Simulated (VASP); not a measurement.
# TbO (Pm-3m) in VASP: a series of runs

Runs on TbO. Level: PBEsol+U. Tasks: single point.

All numbers are computed with VASP 6.6.1; they aren't measurements. Logs are shortened: lines on timing, memory, paths and dates and some standing lists are left out, and cuts for length are marked.

## 1. The structure

Symmetry: Pm-3m, No. 221, cubic system. The conventional cell has a = 2.784 Å, b = 2.784 Å, c = 2.784 Å, α = 90.00°, β = 90.00°, γ = 90.00°. Tb (site symmetry m-3m) is surrounded by 8 O at 2.41 Å. O (site symmetry m-3m) has 8 Tb at 2.41 Å as nearest neighbours.

The cell comes from a database or a generator and needn't be the stable form of this composition.

## 2. Single point, PBEsol+U, collinear spin, ferromagnetic start

The input, INCAR:

```
SYSTEM = TbO
PREC     = Accurate       ! precision mode
ENCUT    = 520            ! plane-wave cutoff, eV
EDIFF    = 1E-6           ! SCF threshold, eV
ISMEAR   = 0              ! smearing method
SIGMA    = 0.05           ! smearing width, eV
LREAL    = .False.        ! projectors in reciprocal space
LASPH    = .True.         ! aspherical terms in the spheres
NELM     = 150            ! most SCF steps
ALGO     = Normal         ! electronic algorithm
ISIF     = 2              ! what is computed and relaxed
LWAVE    = .False.        ! write WAVECAR
LCHARG   = .True.         ! write CHGCAR
ISPIN    = 2              ! spin polarisation
MAGMOM   = 6 0            ! initial moments
LORBIT   = 11             ! projections on sites
LMAXMIX  = 6              ! l up to which the mixer works
LDAU     = .True.         ! DFT+U
LDAUTYPE = 2            
LDAUL    = 3 -1           ! shell
LDAUU    = 3 0            ! U, eV
LDAUJ    = 0 0          
LDAUPRINT= 1            
GGA      = PS             ! functional
LELF     = .True.         ! ELF
LVHAR    = .True.       
NBANDS   = 24             ! bands
```

The input, KPOINTS:

```
regular mesh
0
Gamma
  7 7 7
  0 0 0
```

The input, POSCAR:

```
TbO
1.0
    2.7838380500      0.0000000000      0.0000000000
    0.0000000000      2.7838380500      0.0000000000
    0.0000000000      0.0000000000      2.7838380500
Tb O
1 1
Direct
    0.0000000000      0.0000000000      0.0000000000
    0.5000000000      0.5000000000      0.5000000000
```

Potentials or basis: VASP PAW PBE potentials, release 64 (Tb, O).

The run is started by

```bash
cat potpaw_PBE.64/Tb/POTCAR potpaw_PBE.64/O/POTCAR > POTCAR
mpirun -np 1 vasp_std > vasp.out
```

OUTCAR:

```text
SYSTEM = TbO
   PREC = Accurate
   ENCUT = 520
   EDIFF = 1E-6
   ISMEAR = 0
   LREAL = .False.
   LASPH = .True.
   NELM = 150
   ISIF = 2
   ISPIN = 2
   LORBIT = 11
   GGA = PS

 ion  position               nearest neighbor table
   1  0.000  0.000  0.000-   2 2.41   2 2.41   2 2.41   2 2.41   2 2.41   2 2.41   2 2.41   2 2.41

   2  0.500  0.500  0.500-   1 2.41   1 2.41   1 2.41   1 2.41   1 2.41   1 2.41   1 2.41   1 2.41

  LATTYP: Found a simple cubic cell.
 ALAT       =     2.7838380500

  Lattice vectors:

 A1 = (   2.7838380500,   0.0000000000,   0.0000000000)
 A2 = (   0.0000000000,   2.7838380500,   0.0000000000)
 A3 = (   0.0000000000,   0.0000000000,   2.7838380500)

Analysis of symmetry for initial positions (statically):
=====================================================================
 Subroutine PRICEL returns:
 Original cell was already a primitive cell.

 Routine SETGRP: Setting up the symmetry group for a
 simple cubic supercell.

 Subroutine GETGRP returns: Found 48 space group operations
 (whereof 48 operations were pure point group operations)
 out of a pool of 48 trial point group operations.

The static configuration has the point symmetry O_h .

Analysis of symmetry for dynamics (positions and initial velocities):
=====================================================================
 Subroutine PRICEL returns:
 Original cell was already a primitive cell.

 Routine SETGRP: Setting up the symmetry group for a
 simple cubic supercell.

 Subroutine GETGRP returns: Found 48 space group operations
 (whereof 48 operations were pure point group operations)
 out of a pool of 48 trial point group operations.

The dynamic configuration has the point symmetry O_h .

Analysis of structural, dynamic, and magnetic symmetry:
=====================================================================
 Subroutine PRICEL returns:
 Original cell was already a primitive cell.

 Routine SETGRP: Setting up the symmetry group for a
 simple cubic supercell.

 Subroutine GETGRP returns: Found 48 space group operations
 (whereof 48 operations were pure point group operations)
 out of a pool of 48 trial point group operations.

The overall configuration has the point symmetry O_h .

 Subroutine INISYM returns: Found 48 space group operations
 (whereof 48 operations are pure point group operations),
 and found     1 'primitive' translations

----------------------------------------------------------------------------------------

                                     Primitive cell

  volume of cell :      21.5741

  direct lattice vectors                    reciprocal lattice vectors
     2.783838050  0.000000000  0.000000000     0.359216299  0.000000000  0.000000000
     0.000000000  2.783838050  0.000000000     0.000000000  0.359216299  0.000000000
     0.000000000  0.000000000  2.783838050     0.000000000  0.000000000  0.359216299

  length of vectors
[... 127 lines left out ...]
  0.0000  1.0019  0.0000 -0.0000 -0.0000  0.0000 -0.0000
 -0.0005  0.0000  0.9905  0.0000 -0.0000  0.0000 -0.0000
  0.0000 -0.0000  0.0000  0.9898 -0.0000  0.0000 -0.0000
  0.0000 -0.0000 -0.0000 -0.0000  0.9905 -0.0000  0.0005
  0.0000  0.0000  0.0000  0.0000 -0.0000  0.9909  0.0000
 -0.0000 -0.0000 -0.0000 -0.0000  0.0005  0.0000  0.9902

spin component  2

  0.2411  0.0000  0.1790 -0.0000 -0.0000  0.0000 -0.0000
  0.0000  0.0259  0.0000 -0.0000 -0.0000 -0.0000  0.0000
  0.1790  0.0000  0.1486  0.0000 -0.0000  0.0000 -0.0000
 -0.0000 -0.0000  0.0000  0.3797 -0.0000  0.0000 -0.0000
 -0.0000 -0.0000 -0.0000 -0.0000  0.1486 -0.0000 -0.1790
  0.0000 -0.0000  0.0000  0.0000 -0.0000  0.0100  0.0000
 -0.0000  0.0000 -0.0000 -0.0000 -0.1790  0.0000  0.2411

 occupancies and eigenvectors

  o =  0.0100  v =  0.0000  0.0000  0.0000  0.0000  0.0000  0.0000  0.0000  0.0013 -0.0000 -0.0017  0.0000  0.7906  0.0000  0.6124      0.0000  0.0000  0.0000  0.0000  0.0000  0.0000  0.0000  0.0000  0.0000  0.0000  0.0000  0.0000  0.0000  0.0000
  o =  0.0100  v =  0.0000  0.0000  0.0000  0.0000  0.0000  0.0000  0.0000  0.6124  0.0000 -0.7906  0.0000 -0.0017  0.0000 -0.0013      0.0000  0.0000  0.0000  0.0000  0.0000  0.0000  0.0000  0.0000  0.0000  0.0000  0.0000  0.0000  0.0000  0.0000
  o =  0.0100  v =  0.0000  0.0000  0.0000  0.0000  0.0000  0.0000  0.0000 -0.0000 -0.0000  0.0000 -0.0000 -0.0000  1.0000 -0.0000      0.0000  0.0000  0.0000  0.0000  0.0000  0.0000  0.0000  0.0000  0.0000  0.0000  0.0000  0.0000  0.0000  0.0000
  o =  0.0259  v =  0.0000  0.0000  0.0000  0.0000  0.0000  0.0000  0.0000  0.0000 -1.0000 -0.0000 -0.0000 -0.0000 -0.0000 -0.0000      0.0000  0.0000  0.0000  0.0000  0.0000  0.0000  0.0000  0.0000  0.0000  0.0000  0.0000  0.0000  0.0000  0.0000
  o =  0.3797  v =  0.0000  0.0000  0.0000  0.0000  0.0000  0.0000  0.0000  0.0000 -0.0000  0.0000 -0.0000 -0.6124 -0.0000  0.7906      0.0000  0.0000  0.0000  0.0000  0.0000  0.0000  0.0000  0.0000  0.0000  0.0000  0.0000  0.0000  0.0000  0.0000
  o =  0.3797  v =  0.0000  0.0000  0.0000  0.0000  0.0000  0.0000  0.0000  0.7906  0.0000  0.6124  0.0000  0.0000  0.0000 -0.0000      0.0000  0.0000  0.0000  0.0000  0.0000  0.0000  0.0000  0.0000  0.0000  0.0000  0.0000  0.0000  0.0000  0.0000
  o =  0.3797  v =  0.0000  0.0000  0.0000  0.0000  0.0000  0.0000  0.0000 -0.0000  0.0000 -0.0000  1.0000 -0.0000  0.0000  0.0000      0.0000  0.0000  0.0000  0.0000  0.0000  0.0000  0.0000  0.0000  0.0000  0.0000  0.0000  0.0000  0.0000  0.0000
  o =  0.9898  v =  0.0000  0.0000 -0.0000 -0.0001 -0.6124 -0.0000  0.7906  0.0000  0.0000  0.0000  0.0000  0.0000  0.0000  0.0000      0.0000  0.0000  0.0000  0.0000  0.0000  0.0000  0.0000  0.0000  0.0000  0.0000  0.0000  0.0000  0.0000  0.0000
  o =  0.9898  v = -0.7906  0.0000 -0.6124  0.0000  0.0000  0.0000 -0.0000  0.0000  0.0000  0.0000  0.0000  0.0000  0.0000  0.0000      0.0000  0.0000  0.0000  0.0000  0.0000  0.0000  0.0000  0.0000  0.0000  0.0000  0.0000  0.0000  0.0000  0.0000
  o =  0.9898  v =  0.0000 -0.0000  0.0000  1.0000 -0.0000 -0.0000  0.0000  0.0000  0.0000  0.0000  0.0000  0.0000  0.0000  0.0000      0.0000  0.0000  0.0000  0.0000  0.0000  0.0000  0.0000  0.0000  0.0000  0.0000  0.0000  0.0000  0.0000  0.0000
  o =  0.9909  v =  0.0000 -0.0000 -0.0000 -0.0000  0.0002 -1.0000  0.0002  0.0000  0.0000  0.0000  0.0000  0.0000  0.0000  0.0000      0.0000  0.0000  0.0000  0.0000  0.0000  0.0000  0.0000  0.0000  0.0000  0.0000  0.0000  0.0000  0.0000  0.0000
  o =  0.9909  v =  0.0000  0.0000  0.0000  0.0000 -0.7906 -0.0003 -0.6124  0.0000  0.0000  0.0000  0.0000  0.0000  0.0000  0.0000      0.0000  0.0000  0.0000  0.0000  0.0000  0.0000  0.0000  0.0000  0.0000  0.0000  0.0000  0.0000  0.0000  0.0000
  o =  0.9909  v = -0.6124 -0.0000  0.7906 -0.0000 -0.0000 -0.0000  0.0000  0.0000  0.0000  0.0000  0.0000  0.0000  0.0000  0.0000      0.0000  0.0000  0.0000  0.0000  0.0000  0.0000  0.0000  0.0000  0.0000  0.0000  0.0000  0.0000  0.0000  0.0000
  o =  1.0019  v =  0.0000  1.0000  0.0000  0.0000  0.0000 -0.0000 -0.0000  0.0000  0.0000  0.0000  0.0000  0.0000  0.0000  0.0000      0.0000  0.0000  0.0000  0.0000  0.0000  0.0000  0.0000  0.0000  0.0000  0.0000  0.0000  0.0000  0.0000  0.0000

 number of electron      25.0000009 magnetization       5.9795765

 Free energy of the ion-electron system (eV)
  ---------------------------------------------------
  ext. energy  EPLUGINS =         0.00000000
  ---------------------------------------------------
  free energy    TOTEN  =       -18.13675742 eV

  energy without entropy =      -18.12832372  energy(sigma->0) =      -18.13254057

 E-fermi :   8.2110     XC(G=0): -13.9751

 val. band max:        8.2067788985   @ k =   0.2857   0.2857   0.2857
 cond. band min:       8.2233160147   @ k =   0.4286   0.4286   0.1429
 fundamental gap:      0.0165371162
 Fermi energy:         8.2109776165

 spin component 1

 k-point     1 :       0.0000    0.0000    0.0000
  band No.  band energies     occupation
      1     -38.8471      1.00000
      2     -14.1166      1.00000
      3     -14.1166      1.00000
      4     -14.1166      1.00000
      5     -12.9080      1.00000
      6       1.9533      1.00000
[... 529 lines left out ...]
     23      24.6181      0.00000
     24      32.8912      0.00000
 Fermi energy:         8.2109776165

 spin component 2

 k-point     1 :       0.0000    0.0000    0.0000
  band No.  band energies     occupation
      1     -36.3727      1.00000
      2     -12.7717      1.00000
      3     -12.2066      1.00000
      4     -12.2066      1.00000
      5     -12.2066      1.00000
      6       3.7327      1.00000
[... 529 lines left out ...]
     23      25.8179      0.00000
     24      34.3898      0.00000

------------------------ aborting loop because EDIFF is reached ----------------------------------------

  FORCE on cell =-STRESS in cart. coord.  units (eV):
  Direction    XX          YY          ZZ          XY          YZ          ZX
  --------------------------------------------------------------------------------------
  -------------------------------------------------------------------------------------
  Total        4.8718849      4.8718849      4.8718849     -0.0000000     -0.0000000     -0.0000000
  in kB      361.8059504    361.8059504    361.8059504     -0.0000000     -0.0000000     -0.0000000
  external PRESSURE =     361.8059504 kB  Pullay stress =       0.0000000 kB

 VOLUME and BASIS-vectors are now :
 -----------------------------------------------------------------------------
  energy-cutoff  :      520.00
  volume of cell :       21.57
      direct lattice vectors                 reciprocal lattice vectors
     2.783838050  0.000000000  0.000000000     0.359216299  0.000000000  0.000000000
     0.000000000  2.783838050  0.000000000     0.000000000  0.359216299  0.000000000
     0.000000000  0.000000000  2.783838050     0.000000000  0.000000000  0.359216299

 POSITION                                       TOTAL-FORCE (eV/Angst)
 -----------------------------------------------------------------------------------
      0.00000      0.00000      0.00000         0.000000      0.000000      0.000000
      1.39192      1.39192      1.39192         0.000000      0.000000      0.000000
 -----------------------------------------------------------------------------------
    total drift:                                0.000000      0.000000     -0.000000

  FREE ENERGIE OF THE ION-ELECTRON SYSTEM (eV)
  ---------------------------------------------------
  free  energy   TOTEN  =       -18.1367574172 eV

  energy  without entropy=      -18.1283237201  energy(sigma->0) =      -18.13254057

 total charge

# of ion       s       p       d       f       tot
--------------------------------------------------
    1        2.032   5.650   0.901   8.126  16.710
    2        1.551   3.496   0.000   0.000   5.047
--------------------------------------------------
tot          3.583   9.146   0.901   8.126  21.757

 magnetization (x)

# of ion       s       p       d       f       tot
--------------------------------------------------
    1        0.002  -0.051   0.100   5.746   5.798
    2       -0.002   0.012   0.000   0.000   0.009
--------------------------------------------------
tot          0.000  -0.039   0.100   5.746   5.807
```

Run time: 37 s. Hardware: 1 thread of Intel Xeon 6975P-C (Granite Rapids), shared host; peak memory 0.17 GiB.

Results:

```yaml
Free_energy: -18.1368 eV
Pressure: 36.2 GPa
Band_gap_on_the_k_mesh: none (metal or under the smearing width)
Net_moment: 5.98 μB per cell
Site_moments: Tb +5.80; O +0.01 μB
Valence_electrons_inside_the_program's_atomic_spheres: Tb 16.71; O 5.05
```

Eigenvalues of the final occupation matrices:
```tsv
site	spin	trace	eigenvalues
site 1 f	1	6.94	0.99 0.99 0.99 0.99 0.99 0.99 1.00
site 1 f	2	1.20	0.01 0.01 0.01 0.03 0.38 0.38 0.38
```

Caveat: the magnetic or orbital state may not be the lowest; the pressure on the cell as given is tens of GPa; the PAW data sets were made with another functional, which shifts forces and pressure a little; spin-orbit coupling is left out, which moves the levels of the heavy elements. The state reached can hang on the start; a lower one may exist.

## 3. Single point, PBEsol+U, collinear spin, antiferromagnetic start

This run uses another cell than the first one: it holds 4 atoms, not 2.

The input, INCAR:

```
ALGO = Normal
EDIFF = 1E-6
ENCUT = 520
GGA = PS
ISIF = 2
ISMEAR = 0
ISPIN = 2
LASPH = T
LCHARG = F
LDAU = T
LDAUJ = 0 0
LDAUL = 3 -1
LDAUPRINT = 1
LDAUTYPE = 2
LDAUU = 3 0
LMAXMIX = 6
LORBIT = 11
LREAL = F
LWAVE = F
MAGMOM = 6 -6 0 0
NELM = 120
PREC = Accurate
SIGMA = 0.05
```

The input, KPOINTS:

```
k-points
0
Gamma
  7 7 4
```

The input, POSCAR:

```
TbO
1.0
    2.7838380500      0.0000000000      0.0000000000
    0.0000000000      2.7838380500      0.0000000000
    0.0000000000      0.0000000000      5.5676761000
Tb O
2 2
Direct
    0.0000000000      0.0000000000      0.0000000000
    0.0000000000      0.0000000000      0.5000000000
    0.5000000000      0.5000000000      0.2500000000
    0.5000000000      0.5000000000      0.7500000000
```

Potentials or basis: VASP PAW PBE potentials, release 64 (Tb, O).

The run is started by

```bash
cat potpaw_PBE.64/Tb/POTCAR potpaw_PBE.64/O/POTCAR > POTCAR
mpirun -np 1 vasp_std > vasp.out
```

OUTCAR:

```text
EDIFF = 1E-6
   ENCUT = 520
   GGA = PS
   ISIF = 2
   ISMEAR = 0
   ISPIN = 2
   LASPH = T
   LORBIT = 11
   LREAL = F
   NELM = 120
   PREC = Accurate

 ion  position               nearest neighbor table
   1  0.000  0.000  0.000-   3 2.41   4 2.41   3 2.41   4 2.41   3 2.41   4 2.41   3 2.41   4 2.41
                             2 2.78   2 2.78
   2  0.000  0.000  0.500-   3 2.41   4 2.41   3 2.41   4 2.41   3 2.41   4 2.41   3 2.41   4 2.41
                             1 2.78   1 2.78
   3  0.500  0.500  0.250-   1 2.41   2 2.41   1 2.41   2 2.41   1 2.41   2 2.41   1 2.41   2 2.41

   4  0.500  0.500  0.750-   1 2.41   2 2.41   1 2.41   2 2.41   1 2.41   2 2.41   1 2.41   2 2.41

  LATTYP: Found a simple tetragonal cell.
 ALAT       =     2.7838380500
 C/A-ratio  =     2.0000000000

  Lattice vectors:

 A1 = (   2.7838380500,   0.0000000000,   0.0000000000)
 A2 = (   0.0000000000,   2.7838380500,   0.0000000000)
[... 1904 lines left out ...]
     29      10.2120      0.00000
     30      10.4286      0.00000

 [... further k-points ...]
[... 5 lines left out ...]
  --------------------------------------------------------------------------------------
  -------------------------------------------------------------------------------------
  Total       10.6520670     10.6520670     10.2903437      0.0000000     -0.0000000      0.0000000
  in kB      395.5328680    395.5328680    382.1013446      0.0000000     -0.0000000      0.0000000
  external PRESSURE =     391.0556935 kB  Pullay stress =       0.0000000 kB

 VOLUME and BASIS-vectors are now :
 -----------------------------------------------------------------------------
  energy-cutoff  :      520.00
  volume of cell :       43.15
      direct lattice vectors                 reciprocal lattice vectors
     2.783838050  0.000000000  0.000000000     0.359216299  0.000000000  0.000000000
     0.000000000  2.783838050  0.000000000     0.000000000  0.359216299  0.000000000
     0.000000000  0.000000000  5.567676100     0.000000000  0.000000000  0.179608149

 POSITION                                       TOTAL-FORCE (eV/Angst)
 -----------------------------------------------------------------------------------
      0.00000      0.00000      0.00000         0.000000     -0.000000     -0.000000
      0.00000      0.00000      2.78384         0.000000     -0.000000      0.000000
      1.39192      1.39192      1.39192        -0.000000      0.000000     -0.000000
      1.39192      1.39192      4.17576        -0.000000      0.000000     -0.000000
 -----------------------------------------------------------------------------------
    total drift:                                0.000000     -0.000000      0.000000

  FREE ENERGIE OF THE ION-ELECTRON SYSTEM (eV)
  ---------------------------------------------------
  free  energy   TOTEN  =       -37.0315477982 eV

  energy  without entropy=      -37.0286223302  energy(sigma->0) =      -37.03008506

 total charge

# of ion       s       p       d       f       tot
--------------------------------------------------
    1        2.030   5.661   0.788   8.290  16.769
    2        2.030   5.661   0.788   8.290  16.769
    3        1.552   3.502   0.000   0.000   5.054
    4        1.552   3.502   0.000   0.000   5.054
--------------------------------------------------
tot          7.163  18.327   1.576  16.579  43.645

 magnetization (x)

# of ion       s       p       d       f       tot
--------------------------------------------------
    1       -0.005  -0.053   0.006   5.538   5.485
    2        0.005   0.053  -0.006  -5.538  -5.485
    3        0.000   0.000   0.000   0.000   0.000
    4        0.000   0.000   0.000   0.000   0.000
--------------------------------------------------
tot          0.000   0.000   0.000   0.000   0.000
```

OSZICAR:

```text
N       E                     dE             d eps       ncg     rms          rms(c)
DAV:   1     0.358420029444E+03    0.35842E+03   -0.18618E+04  5172   0.839E+03
DAV:   2     0.519065099485E+02   -0.30651E+03   -0.28090E+03  5282   0.628E+02
DAV:   3    -0.220031865053E+02   -0.73910E+02   -0.72109E+02  6210   0.332E+02
DAV:   4    -0.321450957144E+02   -0.10142E+02   -0.97850E+01  6798   0.934E+01
[... 48 lines left out ...]
DAV:  53    -0.370315468556E+02    0.19493E-04   -0.36829E-05  5922   0.282E-01    0.554E-01
DAV:  54    -0.370315446659E+02    0.21897E-05   -0.62750E-05  6788   0.173E-01    0.459E-01
DAV:  55    -0.370315481885E+02   -0.35227E-05   -0.24657E-05  5768   0.678E-02    0.327E-01
DAV:  56    -0.370315477982E+02    0.39035E-06   -0.14458E-06  3338   0.588E-02
   1 F= -.37031548E+02 E0= -.37030085E+02  d E =-.292547E-02  mag=    -0.0000
```

Wall time 3.5 min (1 thread of Intel Xeon 6975P-C (Granite Rapids), shared host); peak memory 0.23 GiB.

What came out:

```yaml
Free_energy: -37.0315 eV
Pressure: 39.1 GPa
Band_gap_on_the_k_mesh: none (metal or under the smearing width)
Net_moment: 0.00 μB per cell
Site_moments: Tb +5.49, -5.49; O +0.00 μB
Valence_electrons_inside_the_program's_atomic_spheres: Tb 16.77; O 5.05
```

Eigenvalues of the final occupation matrices:
```
    site  spin  trace                         eigenvalues
site 1 f     1   6.92  0.98 0.98 0.99 0.99 0.99 0.99 1.00
site 1 f     2   1.38  0.01 0.01 0.01 0.01 0.02 0.66 0.66
site 2 f     1   1.38  0.01 0.01 0.01 0.01 0.02 0.66 0.66
site 2 f     2   6.92  0.98 0.98 0.99 0.99 0.99 0.99 1.00
```

Caveat: the magnetic or orbital state may not be the lowest; the pressure on the cell as given is tens of GPa; the PAW data sets were made with another functional, which shifts forces and pressure a little; spin-orbit coupling is left out, which moves the levels of the heavy elements. The state reached can hang on the start; a lower one may exist.

(Continued in part 2 of 2.)
